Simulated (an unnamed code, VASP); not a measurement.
**Cross-check of ZrSeS between VASP and the unnamed code**

One calculation is typed for both programs; each brings its own data sets. How far apart do they land? The cell is taken from a series of runs on this material, whose earlier steps may have relaxed, scaled, displaced or heated it; both programs get it as it stands.

Calculated with the unnamed code; plane waves, with VASP 6.6.1 beside it; PBE0.

## (1) Set-up

The cell holds 3 atoms: 1 Zr, 1 S and 1 Se. Its edges and angles: a = 3.748 Å, b = 3.748 Å, c = 29.200 Å, α = 90.0°, β = 90.0°, γ = 120.0°. Vacuum lies along c.

Coordinates:

```xyz
3
Lattice="3.7478 0.0000 0.0000 -1.8739 3.2457 0.0000 0.0000 0.0000 29.2000" Properties=species:S:1:pos:R:3
Zr    0.0000    0.0000   14.7247
S     0.0000    2.1638   16.1091
Se    1.8739    1.0819   13.0909
```

## (2) VASP: single point, PBE0

With cell and atoms fixed, the geometry can't cause a difference; cores, projectors, grids and the points listed under the comparison can.

Lines of VASP's logs that name or quote its potential files are left out.

The run reads the wave functions of an earlier VASP run, which isn't shown here.

The input, INCAR:

```
SYSTEM = ZrSeS
PREC = Accurate
ENCUT = 400
EDIFF = 1E-06
NELM = 100
ISMEAR = 0
SIGMA = 0.01
LREAL = .FALSE.
ALGO = Normal
LHFCALC = .TRUE.
AEXX = 0.25
GGA = PE
LASPH = .TRUE.
NBANDS = 18
PRECFOCK = Fast
LORBIT = 11
LWAVE = .FALSE.
LCHARG = .FALSE.
ISIF = 2
LDIPOL = .TRUE.
IDIPOL = 3
DIPOL = 0.5 0.5 0.501
LVHAR = .TRUE.
```

The input, POSCAR:

```
ZrSeS
1.0
    3.7477856942      0.0000000000      0.0000000000
   -1.8738928471      3.2456776191      0.0000000000
    0.0000000000      0.0000000000     29.2000000000
Zr S Se
1 1 1
Direct
    0.0000000000      0.0000000000      0.5042707180
    0.3333333333      0.6666666667      0.5516817590
    0.6666666667      0.3333333333      0.4483182410
```

The input, KPOINTS:

```
Automatic mesh
0
Gamma
6 6 1
0 0 0
```

The projector-augmented-wave data sets are Zr_sv, S and Se (PBE family, release 64).

Run with:

```bash
$ export OMP_NUM_THREADS=6
$ mpirun -np 1 vasp_std
```

Numbers of over 12 decimals in the logs are rounded to 6 here.

Log:

```text
[banner, memory and clock lines left out]
running    1 mpi-ranks, on    1 nodes
 distrk:  each k-point on    1 cores,    1 groups
 distr:  one band on    1 cores,    1 groups
 Offloading initialized ...    1 GPUs detected
 POSCAR found type information on POSCAR ZrS Se
 POSCAR found :  3 types and       3 ions
 LDA part: xc-table for (Slater+PW92), standard interpolation
 found WAVECAR, reading the header
 POSCAR, INCAR and KPOINTS ok, starting setup
 FFT: planning ... GRIDC
 FFT: planning ... GRID_SOFT
 FFT: planning ... GRID
 reading WAVECAR
 the WAVECAR file was read successfully
 initial charge from wavefunction
 entering main loop
       N       E                     dE             d eps       ncg     rms          rms(c)
DAV:   1    -0.264877150335E+02   -0.26488E+02   -0.10690E+00   302   0.579E+00    0.263E+00
DAV:   2    -0.264645374640E+02    0.23178E-01   -0.66793E-02   310   0.211E+00    0.166E+00
DAV:   3    -0.264582568625E+02    0.62806E-02   -0.48508E-02   320   0.126E+00    0.100E+00
DAV:   4    -0.264600718854E+02   -0.18150E-02   -0.62358E-03   408   0.426E-01    0.577E-01
DAV:   5    -0.264593262170E+02    0.74567E-03   -0.13500E-03   316   0.224E-01    0.291E-01
DAV:   6    -0.264593595313E+02   -0.33314E-04   -0.85589E-04   332   0.142E-01    0.132E-01
DAV:   7    -0.264593774191E+02   -0.17888E-04   -0.55330E-05   332   0.466E-02    0.758E-02
DAV:   8    -0.264593776995E+02   -0.28040E-06   -0.30936E-05   316   0.326E-02    0.453E-02
DAV:   9    -0.264593919354E+02   -0.14236E-04   -0.11888E-05   348   0.177E-02    0.240E-02
DAV:  10    -0.264594034091E+02   -0.11474E-04   -0.19237E-06   282   0.954E-03    0.125E-02
DAV:  11    -0.264594122586E+02   -0.88495E-05   -0.13275E-06   282   0.740E-03    0.667E-03
DAV:  12    -0.264594188818E+02   -0.66233E-05   -0.65101E-07   274   0.459E-03    0.445E-03
DAV:  13    -0.264594238381E+02   -0.49563E-05   -0.45788E-07   274   0.316E-03    0.336E-03
DAV:  14    -0.264594275074E+02   -0.36692E-05   -0.36380E-07   266   0.263E-03    0.278E-03
DAV:  15    -0.264594303505E+02   -0.28431E-05   -0.28204E-07   274   0.215E-03    0.244E-03
DAV:  16    -0.264594323260E+02   -0.19755E-05   -0.21473E-07   258   0.182E-03    0.221E-03
DAV:  17    -0.264594338561E+02   -0.15302E-05   -0.17642E-07   266   0.156E-03    0.204E-03
DAV:  18    -0.264594347490E+02   -0.89289E-06   -0.13713E-07   250   0.133E-03
   1 F= -.26459435E+02 E0= -.26459435E+02  d E =-.144111E-61
```

From OUTCAR (step 2):

```text
ion  position               nearest neighbor table
   1  0.000  0.000  0.504-   2 2.57   2 2.57   2 2.57   3 2.71   3 2.71   3 2.71
   2  0.333  0.667  0.552-   1 2.57   1 2.57   1 2.57
   3  0.667  0.333  0.448-   1 2.71   1 2.71   1 2.71

  LATTYP: Found a hexagonal cell.
 ALAT       =     3.7477856942
 C/A-ratio  =     7.7912672662

 Subroutine GETGRP returns: Found  6 space group operations
 (whereof  6 operations were pure point group operations)

The static configuration has the point symmetry C_3v.

 Found      7 irreducible k-points:

   k-points           NKPTS =      7   k-points in BZ     NKDIM =     36   number of bands    NBANDS=     18

   dimension x,y,z NGX =    24 NGY =   24 NGZ =  192
   dimension x,y,z NGXF=    48 NGYF=   48 NGZF=  384

   ENCUT  =  400.0 eV  29.40 Ry    5.42 a.u.   6.11  6.11 47.62*2*pi/ulx,y,z

   NELECT =      24.0000    total number of electrons

 k-points in reciprocal lattice and weights: Automatic mesh
   0.00000000  0.00000000  0.00000000       0.028
   0.16666667  0.00000000  0.00000000       0.167
   0.33333333  0.00000000  0.00000000       0.167
   0.50000000  0.00000000  0.00000000       0.083
   0.16666667  0.16666667  0.00000000       0.167
   0.33333333  0.16666667  0.00000000       0.333
   0.33333333  0.33333333  0.00000000       0.056

  exchange ACFDT corr.  =         0.00000000  see jH, gK, PRB 81, 115126

 dipolmoment           0.000000      0.000000     -0.005439 electrons x Angstroem

 average (electrostatic) potential at core
       1 -83.1822       2 -90.6055       3 -56.8473

 E-fermi :  -4.5028

 k-point     1 :       0.0000    0.0000    0.0000
  band No.  band energies     occupation
    ...
      8      -7.8827      2.00000
      9      -7.8827      2.00000
     10      -5.8385      2.00000
     11      -4.6187      2.00000
     12      -4.6187      2.00000
     13      -1.8704      0.00000
     14      -1.8704      0.00000
     15      -0.9358      0.00000
     16       1.6616      0.00000
     17       1.7530      0.00000
    ...

 k-point     2 :       0.1667    0.0000    0.0000
  band No.  band energies     occupation
    ...
      8      -8.3561      2.00000
      9      -7.7563      2.00000
     10      -6.2845      2.00000
     11      -5.3935      2.00000
     12      -5.2544      2.00000
     13      -1.8815      0.00000
     14      -1.0731      0.00000
     15      -0.5162      0.00000
     16       0.8320      0.00000
     17       1.5904      0.00000
    ...

 k-point     3 :       0.3333    0.0000    0.0000
  band No.  band energies     occupation
    ...
      8      -8.2842      2.00000
      9      -7.6540      2.00000
     10      -7.5628      2.00000
     11      -5.8336      2.00000
     12      -5.7605      2.00000
     13      -2.2859      0.00000
     14      -0.3182      0.00000
     15      -0.0375      0.00000
     16       1.5598      0.00000
     17       1.8108      0.00000
    ...

  Total       -0.6221525     -0.6221525     -0.7870244     -0.0000000      0.0000000      0.0000000
  in kB       -2.8063667     -2.8063667     -3.5500610     -0.0000000      0.0000000      0.0000000
  external PRESSURE =      -3.0542648 kB  Pullay stress =       0.0000000 kB

  energy-cutoff  :      400.00
  volume of cell :      355.19
      direct lattice vectors                 reciprocal lattice vectors
     3.747785694  0.000000000  0.000000000     0.266824221  0.154051036 -0.000000000
    -1.873892847  3.245677619  0.000000000     0.000000000  0.308102072  0.000000000
     0.000000000  0.000000000 29.200000000     0.000000000 -0.000000000  0.034246575

 POSITION                                       TOTAL-FORCE (eV/Angst)
 -----------------------------------------------------------------------------------
      0.00000      0.00000     14.72470         0.000000     -0.000000     -0.170906
     -0.00000      2.16379     16.10911        -0.000000      0.000000     -0.140596
      1.87389      1.08189     13.09089         0.000000     -0.000000      0.311503
 -----------------------------------------------------------------------------------
    total drift:                               -0.000000     -0.000000     -0.000045

  FREE ENERGIE OF THE ION-ELECTRON SYSTEM (eV)
  ---------------------------------------------------
  free  energy   TOTEN  =       -26.4594347490 eV

  energy  without entropy=      -26.4594347490  energy(sigma->0) =      -26.45943475

 vacuum level on the upper side and lower side of the slab         2.076         2.158

 total charge
# of ion       s       p       d       tot
------------------------------------------
    1        2.168   6.022   1.320   9.510
    2        1.334   2.444   0.000   3.778
    3        1.473   2.446   0.026   3.945
--------------------------------------------------
tot          4.974  10.912   1.346  17.233

[... 3 further parts left out ...]
```

The gap is read on the k-mesh alone, so it is an upper bound where the band edges lie off the mesh. The k-mesh is coarse for unscreened exact exchange, which converges slowly with it.

## (3) the unnamed code: single point, PBE0

The unnamed code runs on its PAW soft_1 files.

The same cell, functional and mesh now go to the unnamed code, which takes its cutoff from its data sets.

The input, input.yaml:

```yaml
crystal:
  lattice:
    - [3.7477856942, 0.0, 0.0]
    - [-1.8738928471, 3.2456776191, 0.0]
    - [0.0, 0.0, 29.2]
  atoms:
    - { symbol: Zr, position: [0.0, 0.0, 0.504270718] }
    - { symbol: S, position: [0.3333333333, 0.6666666667, 0.551681759] }
    - { symbol: Se, position: [0.6666666667, 0.3333333333, 0.448318241] }
  periodic: [true, true, false]
kpoints:
  mp_grid: { grid: [6, 6, 1] }
  band_path:
    path: [[0.0, 0.0, 0.0], [0.5, 0.0, 0.0], [0.3333333333, 0.3333333333, 0.0]]
    npoints: 1
hamiltonian:
  xc: pbe0
  pseudopotentials: { kind: paw, paw: { folder: soft_1 } }
scf:
  occupations: { method: fixed }
  n_extra_bands: 5
output:
  eigenvalues: true
```

Run with:

```bash
$ dft run input.yaml --threads 4 --pin off --max-ram 17510MiB --backend cpu --events-out ev --progress --plain --runs-dir out
```

Log:

```text
scf.n_extra_bands = 5 over 17 filled bands (N_el = 34.0): the run solves 22 bands
Engine: dft, aarch64-unknown-linux-gnu
Pseudopotentials: kind: paw
Pseudopotential: Zr, paw, valence charge 12, recommended cutoff 420 eV (normal), soft_1/Zr.paw
Pseudopotential: S, paw, valence charge 6, recommended cutoff 420 eV (normal), soft_1/S.paw
Pseudopotential: Se, paw, valence charge 16, recommended cutoff 420 eV (normal), soft_1/Se.paw
Functional definition: PBE0
  parameter a = 0.25
  parameter kappa = 0.804
  parameter beta = 0.066725
  exchange = (1 - a)*pbe_x(kappa = kappa, mu = beta*pi^2/3) + a*exact_x
  correlation = pbe_c(beta = beta)
davidson cushion auto → on  (no smearing: the cushion is to keep the highest requested band from converging to the state above it; pin scf.eigensolver.cushion to override)
Crystal: 3 atoms, lattice volume = 355.192 Å³
Basis set: ecut = 420 eV, 6973 PW (Γ)
Bands: 22, of which v1, the nominal top of the filled ones, is band 17 counted from 1 (16 counted from 0)
Symmetry: 6 space group operations
Space group: P3m1 (ITA 156), of the structure as read, at distance tolerance 7.1e-5 Å
k-points: 7 of 36 (time reversal used)
Non-local potential: Zr, projectors of the file, l = 0: 3, l = 1: 2, l = 2: 2, l = 3: 1
Non-local potential: S, projectors of the file, l = 0: 2, l = 1: 2, l = 2: 1
Non-local potential: Se, projectors of the file, l = 0: 2, l = 1: 2, l = 2: 3, l = 3: 1
PAW form: soft (Blöchl's): semilocal exchange-correlation on the pseudo side does not see the compensation charge
PAW frozen core: Zr, regenerated for the run's functional, and the local potential with it (the file was generated under x = pbe(κ = 0.804, μ = 0.219515), c = pbe(β = 0.066725))
PAW frozen core: S, regenerated for the run's functional, and the local potential with it (the file was generated under x = pbe(κ = 0.804, μ = 0.219515), c = pbe(β = 0.066725))
PAW frozen core: Se, regenerated for the run's functional, and the local potential with it (the file was generated under x = pbe(κ = 0.804, μ = 0.219515), c = pbe(β = 0.066725))
PAW one-centre angular grid: Zr, 590 points (default); XC on 64 Gauss nodes
PAW one-centre angular grid: S, 110 points (default); XC on 64 Gauss nodes
PAW one-centre angular grid: Se, 590 points (default); XC on 64 Gauss nodes
Initial density: superposition of atomic densities (neutral atoms: chi_scale 0, normalization atom)
Initial wavefunctions: pseudopotential atomic-orbital guess
Functional: x = pbe(κ = 0.804, μ = 0.219515), c = pbe(β = 0.066725), warm-up for x = 0.75 pbe(κ = 0.804, μ = 0.219515) + 0.25 exact, c = pbe(β = 0.066725)
iter 1 solved again at ethr=7.12e-3 eV; its pass at ethr=1.00e-1 eV (dr2=2.42e0 eV) is discarded
SCF iter   1: F=—  HF=-10560.041533 eV  |F-HF|=—  |Δ(HF+E_count)|=         —  Δρ=2.03e-2  dr2=2.40e0  ethr=7.12e-3  ⟨swp⟩=4.1  Hψ=841  notcnv=0
preconditioner: auto → none  [insulator: Δε(μ)=1.457 eV  Ē_g=8.643 eV  n_scr=16 (ndim 8)  ℏωp=7.9 eV  f_vac=0.759]
SCF iter   2: F=—  HF=-10559.557818 eV  |F-HF|=—  |Δ(HF+E_count)|=   4.84e-1  Δρ=1.19e-2  dr2=1.11e0  ethr=7.06e-3  ⟨swp⟩=3.0  Hψ=425  notcnv=0
SCF iter   3: F=—  HF=-10559.440447 eV  |F-HF|=—  |Δ(HF+E_count)|=   1.17e-1  Δρ=6.70e-3  dr2=3.92e-1  ethr=3.28e-3  ⟨swp⟩=3.9  Hψ=401  notcnv=0
SCF iter   4: F=—  HF=-10559.382926 eV  |F-HF|=—  |Δ(HF+E_count)|=   5.75e-2  Δρ=3.42e-3  dr2=6.12e-2  ethr=1.15e-3  ⟨swp⟩=2.9  Hψ=354  notcnv=0
SCF iter   5: F=—  HF=-10559.429678 eV  |F-HF|=—  |Δ(HF+E_count)|=   4.68e-2  Δρ=3.27e-3  dr2=4.72e-1  ethr=1.80e-4  ⟨swp⟩=4.9  Hψ=453  notcnv=0  recentre
iter 6 solved again at ethr=3.17e-6 eV; its pass at ethr=1.80e-4 eV (dr2=1.08e-3 eV) is discarded
SCF iter   6: F=—  HF=-10559.379391 eV  |F-HF|=—  |Δ(HF+E_count)|=   5.03e-2  Δρ=4.82e-4  dr2=1.07e-3  ethr=3.17e-6  ⟨swp⟩=4.7  Hψ=852  notcnv=0
SCF iter   7: F=—  HF=-10559.379342 eV  |F-HF|=—  |Δ(HF+E_count)|=   4.88e-5  Δρ=1.25e-4  dr2=9.57e-5  ethr=3.14e-6  ⟨swp⟩=3.0  Hψ=410  notcnv=0
SCF iter   8: F=-10559.379326 eV  HF=-10559.379339 eV  |F-HF|=1.33e-5  |Δ(HF+E_count)|=   2.84e-6  Δρ=5.12e-5  dr2=1.85e-5  ethr=2.81e-7  ⟨swp⟩=3.0  Hψ=364  notcnv=0
SCF 1 stopped early in 8 iterations: F = -10559.379326 eV  dr2 = 1.85e-5
  greatest PAW one-centre occupation: 1.000 electrons in one spin orbital (limit 2), on the Se atom at site 2 (counted from 0), in its partial waves of l = 2
Initial density: handed on by an earlier stage of this run
Initial wavefunctions: those handed on with the density
Functional: x = 0.75 pbe(κ = 0.804, μ = 0.219515) + 0.25 exact, c = pbe(β = 0.066725)
Frozen-core exchange: fock
[...]
preconditioner: auto → none  [insulator: Δε(μ)=2.318 eV  Ē_g=10.349 eV  n_scr=16 (ndim 8)  ℏωp=7.9 eV  f_vac=0.769]
[...]
SCF iter   3: F=—  HF=-10563.848706 eV  |F-HF|=—  |Δ(HF+E_count)|=   1.60e-2  Δρ=6.62e-4  dr2=4.50e-3  ethr=5.44e-7  ⟨swp⟩=5.1  Hψ=656  notcnv=0  defer=1
SCF iter   4: F=—  HF=-10563.847718 eV  |F-HF|=—  |Δ(HF+E_count)|=   9.88e-4  Δρ=9.75e-5  dr2=1.64e-4  ethr=5.44e-7  ⟨swp⟩=4.1  Hψ=539  notcnv=0
SCF iter   5: F=—  HF=-10563.848625 eV  |F-HF|=—  |Δ(HF+E_count)|=   9.07e-4  Δρ=1.50e-4  dr2=3.30e-4  ethr=5.27e-8  ⟨swp⟩=5.1  Hψ=587  notcnv=0
SCF iter   6: F=—  HF=-10563.848564 eV  |F-HF|=—  |Δ(HF+E_count)|=   6.18e-5  Δρ=3.83e-5  dr2=3.18e-5  ethr=5.27e-8  ⟨swp⟩=4.3  Hψ=481  notcnv=0
SCF iter   7: F=-10563.848558 eV  HF=-10563.848559 eV  |F-HF|=4.31e-7  |Δ(HF+E_count)|=   5.07e-6  Δρ=4.63e-6  dr2=7.36e-6  ethr=5.27e-8  ⟨swp⟩=3.0  Hψ=388  notcnv=0
SCF 2 stopped early in 7 iterations: F = -10563.848558 eV  dr2 = 7.36e-6
hybrid outer 1: dexx = +2.278e-2 eV, tail = 9.88e-5 eV
Frozen-core exchange: fock
SCF iter   1: F=—  HF=-10563.848761 eV  |F-HF|=—  |Δ(HF+E_count)|=         —  Δρ=2.76e-5  dr2=3.10e-6  ethr=1.45e-6  ⟨swp⟩=2.4  Hψ=346  notcnv=0
preconditioner: auto → none  [insulator: Δε(μ)=2.129 eV  Ē_g=10.124 eV  n_scr=16 (ndim 8)  ℏωp=7.9 eV  f_vac=0.770]
SCF iter   2: F=—  HF=-10563.848762 eV  |F-HF|=—  |Δ(HF+E_count)|=   1.73e-6  Δρ=1.41e-5  dr2=7.76e-7  ethr=7.97e-9  ⟨swp⟩=4.7  Hψ=554  notcnv=0
SCF iter   3: F=—  HF=-10563.848765 eV  |F-HF|=—  |Δ(HF+E_count)|=   2.26e-6  Δρ=1.08e-5  dr2=2.70e-7  ethr=1.01e-9  ⟨swp⟩=4.7  Hψ=505  notcnv=0  defer=1
iter 4 solved again at ethr=6.13e-11 eV; its pass at ethr=6.46e-10 eV (dr2=2.08e-8 eV) is discarded
SCF iter   4: F=-10563.848765 eV  HF=-10563.848765 eV  |F-HF|=5.11e-9  |Δ(HF+E_count)|=   5.86e-8  Δρ=3.90e-6  dr2=4.97e-8  ethr=6.13e-11  ⟨swp⟩=3.1  Hψ=721  notcnv=0
SCF 3 converged in 4 iterations: F = -10563.848765 eV  dr2 = 4.97e-8
hybrid outer 2: dexx = +3.095e-6 eV, tail = 1.66e-7 eV, Δε = 4.45e-3 eV (about 3.06e-4 eV left of the loop's levels)
the search or the solves at the SCF's close seem to have found levels that the self-consistency loop had missed (the run counts 1). By its estimate they hold under 1e-12 electrons; where the run keeps them, the occupations were computed again with them
NSCF: frozen V_eff on 3 k-points
hybrid SCF converged: 2 outer / 11 inner (+8 warm-up), last move |dexx| = 3.10e-6 eV, tail = 1.66e-7 eV
Stability not checked: this state was not tested for a lower state beside it, because the functional holds exact exchange (a hybrid, or Hartree-Fock), whose exchange loop this test does not read (fock_operator; see scf.lower_state_search)
Free energy (F): -10563.848765 eV
Frozen-core exchange: fock
Harris-Foulkes:  -10563.848765 eV  (|F-HF|=5.11e-9)
Internal energy: -10563.848765 eV  (E = F + TS)
E sigma→0 (E₀):  -10563.848765 eV
Fermi energy:    -6.772795 eV
--- Per-component energies (eV) ---
  E_band       = -1101.994960
  E_kinetic    = 529.004231
  E_local      = -53945.590847  (includes V_loc(G=0)·N_el)
  E_nonlocal   = -249.781865
  E_hartree    = 26650.638344
  E_xc         = -254.040320
  E_vxc        = -275.353439  (∫ρ·V_xc dr)
  E_exx        = -125.032551  (= α·E_x^exact, valence–valence)
  E_paw        = -5653.859267  (= ΣΔE_a)
  E_vpaw       = -211.486286  (= ΣTr[D̂ρ^β])
  E_aug_tail   = -0.000398  (compensation charges beyond the density's cutoff)
  E_ewald      = 22486.378948
  E_core_change = -1.565040  (= ΣΔE_core)
  E_smearing   = -0.000000  (= −TS)
  E_closure    = 0.000000  (closes the sum)
  Σ components = -10563.848765   (vs F -10563.848765, Δ=-5.46e-12)
--- Band table (eV; the first three rows and the last of 7) ---
  k-point 0: bands = [... 13 lower, -10.0544, -8.0081, -6.7728, -6.7728, -4.0523, -4.0523, -3.1089, -0.5252, ... 1 higher]
  k-point 1: bands = [... 13 lower, -9.9279, -8.4495, -7.5589, -7.4134, -4.0592, -3.2485, -2.6876, -1.3434, ... 1 higher]
  k-point 2: bands = [... 13 lower, -9.8253, -9.7315, -7.9985, -7.9216, -4.4619, -2.4940, -2.2111, -0.6170, ... 1 higher]
  k-point 6: bands = [... 13 lower, -10.4850, -9.2541, -8.9916, -8.9745, -3.2330, -2.6709, -2.3339, -0.6408, ... 1 higher]
  the weakly bound empty levels are not read free of the cell's end (exact_exchange)
```

The job ended after 87 s (4 threads of Arm Neoverse V1, shared host; peak memory 5.1 GiB).

Reading the cycles: dr2 is the Hartree energy of the density residual (eV), the measure of convergence; HF is the Harris–Foulkes estimate of the energy, which meets the free energy F at convergence.

## (4) Differences

Known differences besides the potentials themselves: exact exchange at q = 0 is treated differently, which shows on coarse meshes; VASP keeps PBE cores, the unnamed code makes them for the functional; fixed occupations in the unnamed code, narrow Gaussian smearing in VASP; the unnamed code cuts the interaction across the vacuum, VASP repeats the sheet with a dipole correction (LDIPOL); the data sets hold 34 valence electrons in the unnamed code (on its PAW soft_1 files) and 24 in VASP; the cutoff is 420 eV in the unnamed code and 400 eV in VASP; VASP takes a coarser grid for exact exchange (PRECFOCK = Fast). Total energies have different zeros and are not compared.

Compared:

```tsv
quantity	unnamed code	VASP	difference
gap on the k mesh (eV)	2.130	2.151	-0.021
```

A gap on the mesh is an upper bound, since the band edges may lie between its points. Where the cell holds vacuum, a pressure given here is an average over it and none of the material.

## (5) Summary of results

```
difference in gap on the k mesh (single point, PBE0) : -0.021 eV
```

**Reading.** The difference in gap on the k mesh is -0.021 eV (single point, PBE0), within the 0.08 eV picked in this series as the mark of a large difference. The data sets hold unlike numbers of valence electrons (34 in the unnamed code and 24 in VASP), so part of the differences may come from the potentials. How closely two codes agree says nothing of how well the functional describes the real material.

[Lines on the potential files, build, host, timing and source positions are cut from VASP's logs without a mark.]

[Logs are printed without paths, hosts, clocks, repeated set-up lines and the standing remarks that a program may print on its own settings, such as how far it seeks lower states.]

[Hosts, paths, dates, database ids (printed as entryN), source tags and the programs' standing remarks are cut or masked in the printed files.]

[VASP runs that did not converge can be left out without a line of their own.]
